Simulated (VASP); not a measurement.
# A VASP 6.6.1 single-point calculation on GeSe

INCAR

```
ISIF = 2
PREC = Accurate
LWAVE = .FALSE.
ISMEAR = -1
LCHARG = .FALSE.
IBRION = -1
NSW = 0
LREAL = .FALSE.
IVDW = 20
NBANDS = 11
ISYM = -1
GGA = PE
LASPH = .TRUE.
ENCUT = 520
NELM = 84
EDIFF = 1E-7
SIGMA = 0.02
```

KPOINTS

```
KPOINTS created by Atomic Simulation Environment
0
Gamma
4 4 4
0 0 0
```

POSCAR

```
Ge Se
 1.0000000000000000
    -0.0679881251000000    2.7991202516000002    2.7991202516000002
     2.7991202516000002   -0.0679881251000000    2.7991202516000002
     2.7991202516000002    2.7991202516000002   -0.0679881251000000
 Ge  Se
   1   1
Cartesian
  0.0000000000000000  0.0000000000000000  0.0000000000000000
  2.7651261890500001  2.7651261890500001  2.7651261890500001
```

The recommended PBE PAW datasets give the neutral cell 20 valence electrons.

Command

```
mpirun -np 1 vasp_std
```

Q: How does this run end, and what does it give?

A: It converged. Results: gap between bands v and c on the k mesh -0.21 eV (bands overlap: a metal); least direct gap on the k mesh 0.03 eV; pressure -1.6 GPa. Band v is the last that the valence electrons fill when counted band by band, and c is the next.

OSZICAR

```
N       E                     dE             d eps       ncg     rms          rms(c)
DAV:   1     0.124561747938E+03    0.12456E+03   -0.10607E+04  1435   0.371E+03
DAV:   2     0.726733930321E+01   -0.11729E+03   -0.11551E+03  1456   0.536E+02
DAV:   3    -0.775420159367E+01   -0.15022E+02   -0.14429E+02  1597   0.133E+02
DAV:   4    -0.851133007280E+01   -0.75713E+00   -0.75551E+00  1636   0.270E+01
DAV:   5    -0.854214560834E+01   -0.30816E-01   -0.30193E-01  1845   0.462E+00    0.318E+00
DAV:   6    -0.844525416638E+01    0.96891E-01   -0.37640E-01  1723   0.520E+00    0.212E+00
DAV:   7    -0.844666420135E+01   -0.14100E-02   -0.60689E-02  1950   0.157E+00    0.921E-01
DAV:   8    -0.844767607316E+01   -0.10119E-02   -0.57042E-03  1725   0.122E+00    0.112E-01
DAV:   9    -0.844775290929E+01   -0.76836E-04   -0.61768E-04  1858   0.329E-01    0.529E-02
DAV:  10    -0.844778019907E+01   -0.27290E-04   -0.11587E-04  1627   0.161E-01    0.155E-02
DAV:  11    -0.844777550667E+01    0.46924E-05   -0.49800E-05  1949   0.109E-01    0.667E-03
DAV:  12    -0.844777570593E+01   -0.19926E-06   -0.30345E-06  1486   0.180E-02    0.903E-04
DAV:  13    -0.844777559551E+01    0.11041E-06   -0.26183E-07  1199   0.490E-03    0.486E-04
DAV:  14    -0.844777553802E+01    0.57490E-07   -0.38795E-08   932   0.258E-03
   1 F= -.89134652E+01 E0= -.89127439E+01  d E =-.144244E-02
```

Standard output (part)

```
POSCAR found type information on POSCAR GeSe
 POSCAR found :  2 types and       2 ions
 LDA part: xc-table for (Slater+PW92), standard interpolation
 POSCAR, INCAR and KPOINTS ok, starting setup
 WAVECAR not read
 entering main loop
|     Your highest band is occupied at some k-points! Unless you are          |
|     performing a calculation for an insulator or semiconductor, without     |
|     unoccupied bands, you have included TOO FEW BANDS!! Please increase     |
|     the parameter NBANDS in file INCAR to ensure that the highest band      |
|     is unoccupied at all k-points. It is always recommended to include      |
|     a few unoccupied bands to accelerate the convergence of                 |
|     molecular-dynamics runs (even for insulators or semiconductors),        |
|     since the presence of unoccupied bands improves wavefunction            |
|     prediction and helps to suppress 'band-crossings'.                      |
 augmentation electrons   20.1295983411014
 total        electrons   20.1295983411014
 augmentation electrons   141.495951948590
 total        electrons   141.495951948590
 augmentation electrons   7.37295179118126
 soft         electrons   12.7566468502765
 total        electrons   20.1295986414578
 translations:           2           2           2
```

On sound settings PBE gives a gap of -0.20 eV on its mesh and a pressure of -0.1 GPa for the intended cell.

The VASP run behind this (2 atoms in its input) took 40 s of wall time on one MPI rank of Intel Xeon Platinum 8488C. The host was shared with other jobs, which can slow a run.
